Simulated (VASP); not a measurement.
OSZICAR of a VASP run on PbI₂ (1T layered):

**OSZICAR**
```
       N       E                     dE             d eps       ncg     rms          rms(c)
DAV:   1     0.245629518222E+03    0.24563E+03   -0.12114E+04   432   0.139E+03
DAV:   2     0.193374573968E+02   -0.22629E+03   -0.22043E+03   506   0.329E+02
DAV:   3    -0.101189128954E+01   -0.20349E+02   -0.20131E+02   532   0.108E+02
DAV:   4    -0.178456051375E+01   -0.77267E+00   -0.77134E+00   594   0.256E+01
DAV:   5    -0.180089332497E+01   -0.16333E-01   -0.16331E-01   526   0.291E+00    0.352E+00
DAV:   6    -0.163083621679E+01    0.17006E+00   -0.45482E-01   540   0.482E+00    0.235E+00
DAV:   7    -0.162942450877E+01    0.14117E-02   -0.16855E-01   510   0.215E+00    0.102E+00
DAV:   8    -0.163177712432E+01   -0.23526E-02   -0.21128E-02   452   0.141E+00    0.214E-01
DAV:   9    -0.163190891044E+01   -0.13179E-03   -0.27122E-03   470   0.437E-01    0.897E-02
DAV:  10    -0.163204226581E+01   -0.13336E-03   -0.35552E-04   460   0.156E-01    0.276E-02
DAV:  11    -0.163205937342E+01   -0.17108E-04   -0.40576E-05   520   0.417E-02    0.115E-02
DAV:  12    -0.163206080352E+01   -0.14301E-05   -0.93616E-06   480   0.198E-02    0.324E-03
DAV:  13    -0.163206081631E+01   -0.12797E-07   -0.50285E-07   246   0.484E-03
   1 F= -.16320608E+01 E0= -.16320608E+01  d E =-.163206E+01
       N       E                     dE             d eps       ncg     rms          rms(c)
DAV:   1    -0.179356187791E+01   -0.16150E+00   -0.48620E+00   540   0.317E+01    0.210E+00
DAV:   2    -0.166525342607E+01    0.12831E+00   -0.26247E-01   552   0.715E+00    0.823E-01
DAV:   3    -0.163958622472E+01    0.25667E-01   -0.97114E-02   554   0.400E+00    0.296E-01
DAV:   4    -0.163945204284E+01    0.13418E-03   -0.18571E-03   498   0.340E-01    0.251E-01
DAV:   5    -0.163927108036E+01    0.18096E-03   -0.70925E-04   564   0.217E-01    0.700E-02
DAV:   6    -0.163927219379E+01   -0.11134E-05   -0.49282E-05   550   0.605E-02    0.217E-02
DAV:   7    -0.163927480244E+01   -0.26086E-05   -0.36259E-06   364   0.147E-02    0.218E-03
DAV:   8    -0.163927523711E+01   -0.43467E-06   -0.35371E-07   242   0.512E-03
   2 F= -.16392752E+01 E0= -.16392752E+01  d E =-.721442E-02
       N       E                     dE             d eps       ncg     rms          rms(c)
DAV:   1    -0.164277631958E+01   -0.35015E-02   -0.10117E-01   540   0.441E+00    0.311E-01
DAV:   2    -0.164001028381E+01    0.27660E-02   -0.56892E-03   554   0.106E+00    0.119E-01
DAV:   3    -0.163948319676E+01    0.52709E-03   -0.20077E-03   556   0.573E-01    0.428E-02
DAV:   4    -0.163948185456E+01    0.13422E-05   -0.39596E-05   522   0.488E-02    0.351E-02
DAV:   5    -0.163948037709E+01    0.14775E-05   -0.14648E-05   524   0.326E-02    0.929E-03
DAV:   6    -0.163948063637E+01   -0.25928E-06   -0.79131E-07   242   0.815E-03
   3 F= -.16394806E+01 E0= -.16394806E+01  d E =-.741982E-02
       N       E                     dE             d eps       ncg     rms          rms(c)
DAV:   1    -0.163952391333E+01   -0.43536E-04   -0.14002E-03   542   0.519E-01    0.364E-02
DAV:   2    -0.163948613692E+01    0.37776E-04   -0.79167E-05   556   0.125E-01    0.142E-02
DAV:   3    -0.163947846478E+01    0.76721E-05   -0.27731E-05   554   0.675E-02    0.498E-03
DAV:   4    -0.163947820951E+01    0.25528E-06   -0.42905E-07   222   0.577E-03
   4 F= -.16394782E+01 E0= -.16394782E+01  d E =-.741739E-02
       N       E                     dE             d eps       ncg     rms          rms(c)
DAV:   1    -0.163983845485E+01   -0.35999E-03   -0.12050E-02   438   0.108E+00    0.761E-02
DAV:   2    -0.163967623435E+01    0.16222E-03   -0.54344E-04   486   0.257E-01    0.404E-02
DAV:   3    -0.163962534205E+01    0.50892E-04   -0.13414E-04   534   0.147E-01    0.145E-02
DAV:   4    -0.163962324614E+01    0.20959E-05   -0.75673E-06   548   0.277E-02    0.105E-02
DAV:   5    -0.163962267493E+01    0.57121E-06   -0.14140E-06   314   0.205E-02
   5 F= -.16396227E+01 E0= -.16396227E+01  d E =-.144465E-03
       N       E                     dE             d eps       ncg     rms          rms(c)
DAV:   1    -0.164187571928E+01   -0.22525E-02   -0.10837E-01   436   0.325E+00    0.229E-01
DAV:   2    -0.164041107234E+01    0.14646E-02   -0.49245E-03   500   0.754E-01    0.120E-01
DAV:   3    -0.163994956454E+01    0.46151E-03   -0.11937E-03   520   0.434E-01    0.442E-02
DAV:   4    -0.163992776782E+01    0.21797E-04   -0.67148E-05   630   0.833E-02    0.330E-02
DAV:   5    -0.163992141096E+01    0.63569E-05   -0.14638E-05   472   0.597E-02    0.681E-03
DAV:   6    -0.163992183908E+01   -0.42812E-06   -0.29223E-06   322   0.148E-02
   6 F= -.16399218E+01 E0= -.16399218E+01  d E =-.443630E-03
```

Task: Which electronic solver shows in the log?

Result: It is blocked Davidson (ALGO = Normal, or the opening steps of other solvers). The INCAR had ALGO = Normal.

Task: Can the final energy be trusted as converged?

Result: Self-consistency was reached. It stopped with EDIFF = 1E-6, NELM = 100, NSW = 60 and EDIFFG = -0.02 after 6 ionic steps (optB86b-vdW, plane waves, VASP's PBE PAW potentials (set 64)). Energy and stress use the plane-wave basis of the starting cell.

The compound is PbI2 in the 1T layered structure. This run relaxes it. Symmetry was kept, so distortions that lower it aren't found. The start is the result of an earlier pass.
